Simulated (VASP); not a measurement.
Output of a VASP run:

**OUTCAR**
```
 ion  position               nearest neighbor table
   1  0.000  0.000  0.000-   2 2.57   3 2.57   3 2.57   2 2.57   3 2.57   2 2.57
   2  0.333  0.667  0.218-   1 2.57   1 2.57   1 2.57
   3  0.667  0.333  0.782-   1 2.57   1 2.57   1 2.57
  LATTYP: Found a hexagonal cell.
 ALAT       =     3.6540837130
 C/A-ratio  =     1.8409519098
 Subroutine PRICEL returns:
 Original cell was already a primitive cell.
 Subroutine GETGRP returns: Found 12 space group operations
The static configuration has the point symmetry D_3d.
The dynamic configuration has the point symmetry D_3d.
 Subroutine INISYM returns: Found 12 space group operations
 Subroutine IBZKPT returns following result:
 Found     35 irreducible k-points:

 Following reciprocal coordinates:
            Coordinates               Weight
  0.000000  0.000000  0.000000      1.000000
  0.125000  0.000000  0.000000      6.000000
  0.250000  0.000000  0.000000      6.000000
  0.375000  0.000000  0.000000      6.000000
  0.500000  0.000000  0.000000      3.000000
  0.125000  0.125000  0.000000      6.000000
  0.250000  0.125000  0.000000     12.000000
  0.375000  0.125000  0.000000     12.000000
  0.250000  0.250000  0.000000      6.000000
  0.375000  0.250000  0.000000      6.000000
  0.000000  0.000000  0.250000      2.000000
  0.125000  0.000000  0.250000      6.000000
  0.000000  0.125000  0.250000      6.000000
  0.250000  0.000000  0.250000      6.000000
  0.000000  0.250000  0.250000      6.000000
  0.375000  0.000000  0.250000      6.000000
  0.000000  0.375000  0.250000      6.000000
  0.500000  0.000000  0.250000      6.000000
  0.125000  0.125000  0.250000     12.000000
  0.250000  0.125000  0.250000     12.000000
 -0.125000  0.375000  0.250000     12.000000
  0.375000  0.125000  0.250000     12.000000
 -0.125000  0.500000  0.250000     12.000000
  0.250000  0.250000  0.250000     12.000000
  0.375000  0.250000  0.250000     12.000000
  0.000000  0.000000  0.500000      1.000000
  0.125000  0.000000  0.500000      6.000000
  0.250000  0.000000  0.500000      6.000000
  0.375000  0.000000  0.500000      6.000000
  0.500000  0.000000  0.500000      3.000000
  0.125000  0.125000  0.500000      6.000000
  0.250000  0.125000  0.500000     12.000000
  0.375000  0.125000  0.500000     12.000000
  0.250000  0.250000  0.500000      6.000000
  0.375000  0.250000  0.500000      6.000000
   k-points           NKPTS =     35   k-points in BZ     NKDIM =     35   number of bands    NBANDS=     17
   number of dos      NEDOS =    601   number of ions     NIONS =      3
   total plane-waves  NPLWV =  39200
   dimension x,y,z NGX =    28 NGY =   28 NGZ =   50
   dimension x,y,z NGXF=    56 NGYF=   56 NGZF=  100
   ions per type =               1   2
   PREC   = accura    normal or accurate (medium, high low for compatibility)
   ISTART =      0    job   : 0-new  1-cont  2-samecut
   ICHARG =      2    charge: 1-file 2-atom 10-const
   ISPIN  =      1    spin polarized calculation?
   LNONCOLLINEAR =      F non collinear calculations
   LSORBIT =      F    spin-orbit coupling
   INIWAV =      1    electr: 0-lowe 1-rand  2-diag
   ENCUT  =  520.0 eV  38.22 Ry    6.18 a.u.   6.79  6.79 12.51*2*pi/ulx,y,z
   NELM   =    100;   NELMIN=  2; NELMDL= -5     # of ELM steps
   EDIFF  = 0.1E-06   stopping-criterion for ELM
   LREAL  =      F    real-space projection
   NLSPLINE    = F    spline interpolate recip. space projectors
   LMAXMIX     =    4 max onsite mixed and CHGCAR
   VOSKOWN=      0    Vosko Wilk Nusair interpolation
   EDIFFG = 0.1E-05   stopping-criterion for IOM
   NSW    =      0    number of steps for IOM
   NBLOCK =      1;   KBLOCK =      1    inner block; outer block
   IBRION =     -1    ionic relax: 0-MD 1-quasi-New 2-CG
   NFREE  =      0    steps in history (QN), initial steepest desc. (CG)
   ISIF   =      2    stress and relaxation
   ISYM   =      2    0-nonsym 1-usesym 2-fastsym
...
```

### OSZICAR
```
       N       E                     dE             d eps       ncg     rms          rms(c)
DAV:   1     0.202299023767E+03    0.20230E+03   -0.12688E+04  1198   0.174E+03
DAV:   2     0.883811013107E+01   -0.19346E+03   -0.19050E+03  1310   0.396E+02
DAV:   3    -0.133128112009E+02   -0.22151E+02   -0.22001E+02  1489   0.128E+02
DAV:   4    -0.140267279675E+02   -0.71392E+00   -0.71327E+00  1558   0.242E+01
DAV:   5    -0.140452134142E+02   -0.18485E-01   -0.18482E-01  1898   0.380E+00    0.848E+00
DAV:   6    -0.136194727790E+02    0.42574E+00   -0.98820E-01  1844   0.121E+01    0.590E+00
DAV:   7    -0.135879100612E+02    0.31563E-01   -0.30085E-01  1564   0.423E+00    0.142E+00
DAV:   8    -0.135857715611E+02    0.21385E-02   -0.33163E-02  1622   0.201E+00    0.605E-01
DAV:   9    -0.135862342844E+02   -0.46272E-03   -0.23712E-03  1569   0.408E-01    0.134E-01
DAV:  10    -0.135862833635E+02   -0.49079E-04   -0.29885E-04  1735   0.145E-01    0.790E-02
DAV:  11    -0.135863653720E+02   -0.82008E-04   -0.11384E-04  1350   0.679E-02    0.172E-02
DAV:  12    -0.135863693627E+02   -0.39908E-05   -0.38582E-06  1714   0.149E-02    0.174E-02
DAV:  13    -0.135863738648E+02   -0.45021E-05   -0.87665E-06  1313   0.194E-02    0.364E-03
DAV:  14    -0.135863738859E+02   -0.21091E-07   -0.27361E-07  1714   0.349E-03
   1 F= -.13586374E+02 E0= -.13586374E+02  d E =0.000000E+00
```

OUTCAR:
```
------------------------ aborting loop because EDIFF is reached ----------------------------------------
  FORCE on cell =-STRESS in cart. coord.  units (eV):
  Direction    XX          YY          ZZ          XY          YZ          ZX
  --------------------------------------------------------------------------------------
  Total       -0.0198368     -0.0198368      0.0714873     -0.0000000      0.0000000      0.0000000
  in kB       -0.4085770     -0.4085770      1.4724168     -0.0000000      0.0000000      0.0000000
  external PRESSURE =       0.2184209 kB  Pullay stress =       0.0000000 kB
  volume of cell :       77.79
      direct lattice vectors                 reciprocal lattice vectors
     1.827041737 -3.164529392  0.000000000     0.273666436 -0.158001377  0.000000000
     1.827041737  3.164529392  0.000000000     0.273666436  0.158001377  0.000000000
     0.000000000  0.000000000  6.726992390     0.000000000  0.000000000  0.148654843
  FREE ENERGIE OF THE ION-ELECTRON SYSTEM (eV)
  ---------------------------------------------------
  free  energy   TOTEN  =       -13.5863738859 eV

  energy  without entropy=      -13.5863738859  energy(sigma->0) =      -13.58637389

 total charge

# of ion       s       p       d       tot
------------------------------------------
    1        1.017   1.057  10.150  12.224
    2        1.356   2.324   0.000   3.681
    3        1.356   2.324   0.000   3.681
--------------------------------------------------
tot          3.730   5.705  10.150  19.585

 Electric field gradients after diagonalization (V/A^2)
 (convention: |V_zz| > |V_xx| > |V_yy|)
----------------------------------------------------------------------
 ion       V_xx      V_yy      V_zz     asymmetry (V_yy - V_xx)/ V_zz
----------------------------------------------------------------------
   1      -4.116    -4.112     8.229       0.000
   2      24.104    24.103   -48.207       0.000
   3      24.104    24.103   -48.207       0.000
```
(Selected blocks of OUTCAR.)

POSCAR:
```
SnS2
1
    1.8270417369    -3.1645293921    -0.0000000000
    1.8270417369     3.1645293921     0.0000000000
    0.0000000000     0.0000000000     6.7269923900
Sn S
1 2
Direct
  1.0000000000   0.0000000000   1.0000000000
  0.3333330000   0.6666670000   0.2182941331
  0.6666670000   0.3333330000   0.7817058669
```

### Question
Reconstruct the remaining input files.

### Answer
This is not unique; one that fits is the input of the run itself, AM05 GGA, plane waves, VASP's PBE PAW potentials (set 64).

INCAR:
```
SYSTEM = SnS2
PREC = Accurate; ENCUT = 520; LREAL = .FALSE.
LASPH = .TRUE.
EDIFF = 1E-7; NELM = 100; ALGO = Normal
LMAXMIX = 4
ISMEAR = -5
GGA = AM
ISIF = 2
LWAVE = .FALSE.; LCHARG = .TRUE.; LORBIT = 11
NEDOS = 601
LEFG = .TRUE.
```

File KPOINTS:
```
Automatic mesh
0
G
 8 8 4
0 0 0
```

POTCAR, in this order: Sn_d S (PBE.64 set). Program: vasp_std.

Without a dispersion term in the relaxation, distances and binding between the weakly bound layers, chains or molecules are unreliable, and so is what depends on them.

The compound is SnS2 in the 1T layered structure. It was relaxed first, which changed the volume by +14 %.
